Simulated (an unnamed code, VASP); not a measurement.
# Cross-check of C (C/Pd(100)) between VASP and the unnamed code, part 2 of 2

Wanted: the spread between two codes on one cell, functional and k mesh. The cell is taken from a series of runs on this material, whose earlier steps may have relaxed, scaled, displaced or heated it; both programs get it as it stands.

VASP 6.6.1 and the unnamed code.

So far: The structure; the unnamed code: single point, PBE with D3(BJ).

## (3) VASP: single point, PBE with D3(BJ)

Level of this step: PBE with D3(BJ), spin-polarised from a ferromagnetic start; plane waves and PAW (C) (VASP).

The same cell, functional, mesh and smearing now go to VASP, with its own data sets.

Lines of VASP's logs that name or quote its potential files are left out.

Contents of INCAR:

```
SYSTEM = C
PREC = Accurate
ENCUT = 520
EDIFF = 1E-06
NELM = 200
ISMEAR = -1
SIGMA = 0.1
LREAL = .FALSE.
ALGO = Normal
GGA = PE
IVDW = 12
NBANDS = 10
ISPIN = 2
MAGMOM = 1.98
LORBIT = 11
LWAVE = .FALSE.
LCHARG = .FALSE.
ISIF = 2
LDIPOL = .TRUE.
IDIPOL = 3
DIPOL = 0.5 0.5 0.603
LVHAR = .TRUE.
LASPH = .TRUE.
GGA_COMPAT = .FALSE.
NELMDL = -8
```

Contents of POSCAR:

```
C
1.0
    5.5012907576      0.0000000000      0.0000000000
    0.0000000000      5.5012907576      0.0000000000
    0.0000000000      0.0000000000     24.7697622421
C
1
Direct
    0.2500000000      0.2500000000      0.6030761509
```

Contents of KPOINTS:

```
Automatic mesh
0
Gamma
6 6 1
0 0 0
```

PAW data sets: C (PBE family, release 64).

The run is started by

```console
mpirun -np 1 vasp_std
```

Numbers of over 12 decimals in the logs are rounded to 6 here.

What it wrote:

```text
[banner, memory and clock lines left out]
running    1 mpi-ranks, on    1 nodes
 distrk:  each k-point on    1 cores,    1 groups
 distr:  one band on    1 cores,    1 groups

 POSCAR found type information on POSCAR C
 POSCAR found :  1 types and       1 ions
 LDA part: xc-table for (Slater+PW92), standard interpolation
 POSCAR, INCAR and KPOINTS ok, starting setup
 FFT: planning ... GRIDC
 FFT: planning ... GRID_SOFT
 FFT: planning ... GRID
 WAVECAR not read
 entering main loop
       N       E                     dE             d eps       ncg     rms          rms(c)
DAV:   1     0.191631409825E+02    0.19163E+02   -0.68636E+02   400   0.165E+02
DAV:   2     0.104538644828E+01   -0.18118E+02   -0.16040E+02   670   0.290E+01
DAV:   3    -0.128285476900E+01   -0.23282E+01   -0.22238E+01   524   0.155E+01
DAV:   4    -0.141596629846E+01   -0.13311E+00   -0.12015E+00   432   0.337E+00
DAV:   5    -0.141830851911E+01   -0.23422E-02   -0.23401E-02   472   0.530E-01
DAV:   6    -0.141836732871E+01   -0.58810E-04   -0.58808E-04   462   0.791E-02
DAV:   7    -0.141836924312E+01   -0.19144E-05   -0.19144E-05   472   0.145E-02
DAV:   8    -0.141836930672E+01   -0.63599E-07   -0.63838E-07   448   0.241E-03    0.932E-01
DAV:   9    -0.142828181024E+01   -0.99125E-02   -0.18705E-02   418   0.872E-01    0.497E-01
DAV:  10    -0.143717515457E+01   -0.88933E-02   -0.52289E-03   424   0.394E-01    0.104E-01
DAV:  11    -0.143625823492E+01    0.91692E-03   -0.24274E-03   412   0.160E-01    0.754E-02
DAV:  12    -0.143642258326E+01   -0.16435E-03   -0.96107E-05   450   0.506E-02    0.844E-02
DAV:  13    -0.143613291389E+01    0.28967E-03   -0.13704E-04   430   0.645E-02    0.688E-02
DAV:  14    -0.143594678164E+01    0.18613E-03   -0.21264E-04   438   0.581E-02    0.585E-02
[...]
DAV:  23    -0.143918246567E+01   -0.62144E-04   -0.20360E-06   436   0.707E-03    0.752E-04
DAV:  24    -0.143922191265E+01   -0.39447E-04   -0.23891E-06   468   0.456E-03    0.468E-04
DAV:  25    -0.143923191172E+01   -0.99991E-05   -0.47312E-07   428   0.223E-03    0.229E-04
DAV:  26    -0.143923671915E+01   -0.48074E-05   -0.27587E-07   464   0.153E-03    0.153E-04
DAV:  27    -0.143923963454E+01   -0.29154E-05   -0.18574E-07   438   0.115E-03    0.121E-04
DAV:  28    -0.143924093262E+01   -0.12981E-05   -0.45373E-08   468   0.680E-04    0.477E-05
DAV:  29    -0.143924197931E+01   -0.10467E-05   -0.85662E-09   424   0.371E-04    0.543E-05
DAV:  30    -0.143924227717E+01   -0.29786E-06   -0.25738E-09   466   0.244E-04
   1 F= -.14420195E+01 E0= -.13480530E+01  d E =-.187933E+00  mag=     2.0000
```

OUTCAR, selected parts (step 3):

```text
ion  position               nearest neighbor table
   1  0.250  0.250  0.603-

  LATTYP: Found a simple tetragonal cell.
 ALAT       =     5.5012907576
 C/A-ratio  =     4.5025364653

 Subroutine GETGRP returns: Found 16 space group operations
 (whereof  2 operations were pure point group operations)

The static configuration has the point symmetry C_1h.
 The point group associated with its full space group is D_4h.

 Found     10 irreducible k-points:

   k-points           NKPTS =     10   k-points in BZ     NKDIM =     10   number of bands    NBANDS=     10

   dimension x,y,z NGX =    42 NGY =   42 NGZ =  192
   dimension x,y,z NGXF=    84 NGYF=   84 NGZF=  384

   ENCUT  =  520.0 eV  38.22 Ry    6.18 a.u.  10.23 10.23 46.06*2*pi/ulx,y,z

   NELECT =       4.0000    total number of electrons

 k-points in reciprocal lattice and weights: Automatic mesh
   0.00000000  0.00000000  0.00000000       0.028
   0.16666667  0.00000000  0.00000000       0.111
   0.33333333  0.00000000  0.00000000       0.111
   0.50000000  0.00000000  0.00000000       0.056
   0.16666667  0.16666667  0.00000000       0.111
   0.33333333  0.16666667  0.00000000       0.222
   0.50000000  0.16666667  0.00000000       0.111
   0.33333333  0.33333333  0.00000000       0.111
   0.50000000  0.33333333  0.00000000       0.111
   0.50000000  0.50000000  0.00000000       0.028

 dipolmoment           0.000000      0.000000     -0.000000 electrons x Angstroem

 average (electrostatic) potential at core
       1 -61.4306

 E-fermi :  -5.9063

 spin component 1
 k-point     1 :       0.0000    0.0000    0.0000
  band No.  band energies     occupation
      1     -14.5309      1.00000
      2      -5.9927      0.70357
      3      -5.9293      0.55724
      4      -5.9293      0.55724
      5      -0.8496      0.00000
      6      -0.0034      0.00000
      7       0.2305      0.00000
      8       0.7638      0.00000
      9       0.8345      0.00000
    ...

 k-point     2 :       0.1667    0.0000    0.0000
  band No.  band energies     occupation
      1     -14.5294      1.00000
      2      -5.9890      0.69576
      3      -5.9570      0.62396
      4      -5.9269      0.55127
      5      -0.6919      0.00000
      6       0.1250      0.00000
      7       0.3695      0.00000
      8       0.8963      0.00000
      9       0.9752      0.00000
    ...

 k-point     3 :       0.3333    0.0000    0.0000
  band No.  band energies     occupation
      1     -14.5263      1.00000
      2      -6.0108      0.73976
      3      -5.9816      0.67973
      4      -5.9221      0.53927
      5      -0.2400      0.00000
      6       0.5106      0.00000
      7       0.7850      0.00000
      8       1.2942      0.00000
      9       1.3146      0.00000
    ...

 k-point     4 :       0.5000    0.0000    0.0000
  band No.  band energies     occupation
      1     -14.5248      1.00000
      2      -6.0370      0.78701
      3      -5.9778      0.67152
      4      -5.9196      0.53321
      5       0.4530      0.00000
      6       0.4734      0.00000
      7       1.1385      0.00000
      8       1.1711      0.00000
      9       1.4750      0.00000
    ...

 k-point     5 :       0.1667    0.1667    0.0000
  band No.  band energies     occupation
      1     -14.5279      1.00000
      2      -5.9854      0.68807
      3      -5.9561      0.62196
      4      -5.9518      0.61177
      5      -0.5375      0.00000
      6       0.2536      0.00000
      7       0.5082      0.00000
      8       1.0290      0.00000
      9       1.1144      0.00000
    ...

 k-point     6 :       0.3333    0.1667    0.0000
  band No.  band energies     occupation
      1     -14.5249      1.00000
      2      -6.0068      0.73198
      3      -5.9782      0.67234
      4      -5.9479      0.60240
      5      -0.0941      0.00000
      6       0.6397      0.00000
      7       0.9228      0.00000
      8       1.4277      0.00000
      9       1.4352      0.00000
    ...

 Edisp (eV)   -0.00278

  Total      -0.04514    -0.04514    -0.00759     0.00000     0.00000     0.00000
  in kB      -0.09648    -0.09648    -0.01622     0.00000     0.00000     0.00000
  external pressure =       -0.07 kB  Pullay stress =        0.00 kB

  energy-cutoff  :      520.00
  volume of cell :      749.64
      direct lattice vectors                 reciprocal lattice vectors
     5.501290758  0.000000000  0.000000000     0.181775522  0.000000000  0.000000000
     0.000000000  5.501290758  0.000000000     0.000000000  0.181775522  0.000000000
     0.000000000  0.000000000 24.769762242     0.000000000  0.000000000  0.040371805

 POSITION                                       TOTAL-FORCE (eV/Angst)
 -----------------------------------------------------------------------------------
      1.37532      1.37532     14.93805         0.000000      0.000000      0.000000
 -----------------------------------------------------------------------------------
    total drift:                               -0.000000     -0.000000      0.000000

  FREE ENERGIE OF THE ION-ELECTRON SYSTEM (eV)
  ---------------------------------------------------
  free  energy   TOTEN  =        -1.4420194613 eV

  energy  without entropy=       -1.2540865232  energy(sigma->0) =       -1.34805299

 vacuum level on the upper side and lower side of the slab         0.131         0.131

 total charge
# of ion       s       p       d       tot
------------------------------------------
    1        1.047   0.952   0.000   1.999

 magnetization (x)
# of ion       s       p       d       tot
------------------------------------------
    1        0.035   0.952   0.000   0.987

[... 6 further parts left out ...]
```

Dispersion corrections of this kind ignore metallic screening and tend to overbind metals.

## (4) Differences

Known differences besides the potentials themselves: VASP starts from the moments at which the unnamed code ended; the cutoff is 420 eV in the unnamed code and 520 eV in VASP; site moments are counted in spheres of each program's own size. Total energies have different zeros and are not compared.

Both answers:

```tsv
quantity	unnamed code	VASP	difference
total moment (μB)	2.00	2.00	0.00
moment on C1 (μB)	1.98	0.99	+0.99
work function, lower of the two faces (eV)	6.04	6.04	0.00
work function, higher of the two faces (eV)	6.04	6.04	0.00
```

Where the cell holds vacuum, a pressure given here is an average over it and none of the material. The total moments and the pattern agree; the site moments differ because the programs count them in spheres of different size.

## (5) Results

| Property | Result |
| --- | --- |
| difference in work function, higher of the two faces (single point, PBE with D3(BJ)) | 0.0012 eV |

**Reading.** The difference in work function, higher of the two faces is 0.0012 eV (single point, PBE with D3(BJ)). How closely two codes agree says nothing of how well the functional describes the real material.

[Lines on the potential files, build, host, timing and source positions are cut from VASP's logs without a mark.]

[Logs are printed without paths, hosts, clocks, repeated set-up lines and the standing remarks that a program may print on its own settings, such as how far it seeks lower states.]

[Hosts, paths, dates, database ids (printed as entryN), source tags and the programs' standing remarks are cut or masked in the printed files.]

[VASP runs that did not converge can be left out without a line of their own.]
